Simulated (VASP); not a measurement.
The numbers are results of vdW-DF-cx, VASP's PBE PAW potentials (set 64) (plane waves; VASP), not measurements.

VASP input:

### INCAR
```
# general
SYSTEM   = K
PREC     = Accurate
ENCUT    = 520   # plane-wave cut-off (eV)
LREAL    = .FALSE.
LASPH    = .TRUE.

# electronic loop
EDIFF    = 1E-7
NELM     = 100   # most electronic steps
ALGO     = Normal   # blocked Davidson

# smearing
ISMEAR   = 1   # Methfessel-Paxton
SIGMA    = 0.1   # width (eV)

# functional
GGA      = CX
LUSE_VDW = .TRUE.
AGGAC    = 0.0

# ions
ISIF     = 2   # forces and stress, cell fixed

# output
LWAVE    = .FALSE.
LCHARG   = .FALSE.
```

File POSCAR:
```
K
4.6622960
 -0.5773502693   0.5773502693   0.5773502693
  0.5773502693  -0.5773502693   0.5773502693
  0.5773502693   0.5773502693  -0.5773502693
K
1
Direct
  0.0000000000   0.0000000000   0.0000000000
```

File KPOINTS:
```
Automatic mesh
0
Gamma
10 10 10
0 0 0
```

POTCAR, in this order: K_sv (PBE.64 set). Program: vasp_std.

The resulting files:

### OUTCAR
```
 ion  position               nearest neighbor table
   1  0.000  0.000  0.000-
  LATTYP: Found a body centered cubic cell.
 ALAT       =     5.3835557024
 Subroutine PRICEL returns:
 Original cell was already a primitive cell.
 Subroutine GETGRP returns: Found 48 space group operations
The static configuration has the point symmetry O_h .
The dynamic configuration has the point symmetry O_h .
 Subroutine INISYM returns: Found 48 space group operations
 Subroutine IBZKPT returns following result:
 Found     47 irreducible k-points:

 Following reciprocal coordinates:
            Coordinates               Weight
  0.000000  0.000000  0.000000      1.000000
  0.100000  0.000000  0.000000     12.000000
  0.200000  0.000000  0.000000     12.000000
  0.300000  0.000000  0.000000     12.000000
  0.400000  0.000000  0.000000     12.000000
  0.500000  0.000000  0.000000      6.000000
  0.100000  0.100000  0.000000     24.000000
  0.200000  0.100000  0.000000     48.000000
  0.300000  0.100000  0.000000     48.000000
  0.400000  0.100000  0.000000     48.000000
  0.200000  0.200000  0.000000     24.000000
  0.300000  0.200000  0.000000     48.000000
  0.400000  0.200000  0.000000     24.000000
  0.300000  0.300000  0.000000     24.000000
  0.100000  0.100000  0.100000      8.000000
  0.200000  0.100000  0.100000     24.000000
  0.300000  0.100000  0.100000     24.000000
  0.400000  0.100000  0.100000     12.000000
 -0.100000  0.100000  0.100000      6.000000
  0.200000  0.200000  0.100000     24.000000
  0.300000  0.200000  0.100000     48.000000
 -0.200000  0.200000  0.100000     24.000000
  0.300000  0.300000  0.100000      8.000000
 -0.300000  0.300000  0.100000     24.000000
 -0.200000  0.300000  0.100000     24.000000
...
```

OSZICAR:
```
       N       E                     dE             d eps       ncg     rms          rms(c)
DAV:   1     0.501675796502E+02    0.50168E+02   -0.36202E+03   752   0.846E+02
DAV:   2     0.267310189277E+01   -0.47494E+02   -0.47191E+02   760   0.215E+02
DAV:   3     0.124443014148E+01   -0.14287E+01   -0.14282E+01  1208   0.358E+01
DAV:   4     0.120817415691E+01   -0.36256E-01   -0.35875E-01  1144   0.411E+00
DAV:   5     0.120790634246E+01   -0.26781E-03   -0.26779E-03  1288   0.285E-01    0.197E+00
DAV:   6     0.120465241612E+01   -0.32539E-02   -0.29081E-03  1136   0.358E-01    0.120E+00
DAV:   7     0.120078302946E+01   -0.38694E-02   -0.80887E-03   936   0.606E-01    0.627E-02
DAV:   8     0.120037905998E+01   -0.40397E-03   -0.40154E-04  1224   0.201E-01    0.252E-02
DAV:   9     0.120026394633E+01   -0.11511E-03   -0.20210E-04   944   0.912E-02    0.102E-02
DAV:  10     0.120026284486E+01   -0.11015E-05   -0.10414E-05  1312   0.262E-02    0.191E-03
DAV:  11     0.120026266187E+01   -0.18300E-06   -0.24117E-07  1040   0.403E-03    0.101E-03
DAV:  12     0.120026273028E+01    0.68414E-07   -0.31067E-07  1024   0.321E-03
   1 F= 0.12002627E+01 E0= 0.12006127E+01  d E =-.105004E-02
```

### OUTCAR
```
------------------------ aborting loop because EDIFF is reached ----------------------------------------
  FORCE on cell =-STRESS in cart. coord.  units (eV):
  Direction    XX          YY          ZZ          XY          YZ          ZX
  --------------------------------------------------------------------------------------
  Total       -0.0721497     -0.0721497     -0.0721497      0.0000000     -0.0000000     -0.0000000
  in kB       -1.4817254     -1.4817254     -1.4817254      0.0000000     -0.0000000     -0.0000000
  external PRESSURE =      -1.4817254 kB  Pullay stress =       0.0000000 kB
  volume of cell :       78.01
      direct lattice vectors                 reciprocal lattice vectors
    -2.691777851  2.691777851  2.691777851     0.000000000  0.185750841  0.185750841
     2.691777851 -2.691777851  2.691777851     0.185750841  0.000000000  0.185750841
     2.691777851  2.691777851 -2.691777851     0.185750841  0.185750841  0.000000000
 POSITION                                       TOTAL-FORCE (eV/Angst)
 -----------------------------------------------------------------------------------
      0.00000      0.00000      0.00000         0.000000     -0.000000      0.000000
 -----------------------------------------------------------------------------------
    total drift:                               -0.000000     -0.000000      0.000000
  FREE ENERGIE OF THE ION-ELECTRON SYSTEM (eV)
  ---------------------------------------------------
  free  energy   TOTEN  =         1.2002627303 eV

  energy  without entropy=        1.2013127713  energy(sigma->0) =        1.20061274
```
(Selected blocks of OUTCAR.)

File OUTCAR:
```
 val. band max:       -0.2126945032   @ k =   0.3000   0.2000   0.0000

 cond. band min:      -0.1211219576   @ k =  -0.4000   0.4000   0.2000


 Fermi energy:        -0.2070766708

 k-point     1 :       0.0000    0.0000    0.0000
  band No.  band energies     occupation
      1     -32.3128      2.00000
      2     -15.8301      2.00000
      3     -15.8301      2.00000
      4     -15.8301      2.00000
      5      -2.2685      2.00000
      6       4.0823      0.00000
      7       4.0823      0.00000
      8       4.0823      0.00000

 k-point     2 :       0.1000    0.0000    0.0000
  band No.  band energies     occupation
      1     -32.3125      2.00000
      2     -15.8352      2.00000
      3     -15.8318      2.00000
      4     -15.8300      2.00000
      5      -2.1505      2.00000
      6       3.8726      0.00000
      7       3.9223      0.00000
      8       4.1736      0.00000

 k-point     3 :       0.2000    0.0000    0.0000
  band No.  band energies     occupation
      1     -32.3117      2.00000
      2     -15.8488      2.00000
      3     -15.8364      2.00000
      4     -15.8300      2.00000
      5      -1.8035      2.00000
      6       3.1447      0.00000
      7       3.5839      0.00000
      8       4.4438      0.00000

 k-point     4 :       0.3000    0.0000    0.0000
  band No.  band energies     occupation
      1     -32.3108      2.00000
      2     -15.8653      2.00000
      3     -15.8421      2.00000
      4     -15.8300      2.00000
      5      -1.2477      2.00000
      6       2.2275      0.00000
      7       3.2587      0.00000
      8       4.7899      0.00000

 k-point     5 :       0.4000    0.0000    0.0000
  band No.  band energies     occupation
      1     -32.3100      2.00000
      2     -15.8786      2.00000
      3     -15.8466      2.00000
      4     -15.8299      2.00000
      5      -0.5173      2.00010
      6       1.2820     -0.00000
      7       3.0401      0.00000
...
```

The compound is K in the bcc structure. This cell is one point of a volume scan, at 1.06 of the reference volume.
